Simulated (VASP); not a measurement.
Consider the following.

```xyz
5
Lattice="4.1112 0.0000 0.0000 0.0000 4.1112 0.0000 0.0000 0.0000 4.1112" Properties=species:S:1:pos:R:3 pbc="T T T"
Sr     2.0556     2.0556     2.0556
Sn     0.0000     0.0000     0.0000
O      2.0556     0.0000     0.0000
O      0.0000     2.0556     0.0000
O      0.0000     0.0000     2.0556
```

These are PBE GGA with spin-orbit coupling, VASP's PBE PAW potentials (set 64) (plane waves; VASP 6.6.1) values and carry that method's errors. Numerical set-up: 500 eV cut-off, 4×4×4 Γ-centred mesh, Gaussian smearing of 0.050 eV, potentials Sr_sv Sn_d O.

**Question.** What does the run give for the energy per atom (σ→0), band gap (on the k-mesh) with the smallest direct gap where there is one?

**Answer.** 
```
Item                                          Value
-----------------------------------  --------------
band gap (on the k-mesh)                    0.96 eV
smallest direct gap (on the k-mesh)         1.76 eV
energy per atom (σ→0)                -6.261 eV/atom
```

The structure comes from a computed database's SrSnO3 entry (Pm-3m); how it stands against other phases isn't given here. It was relaxed first.
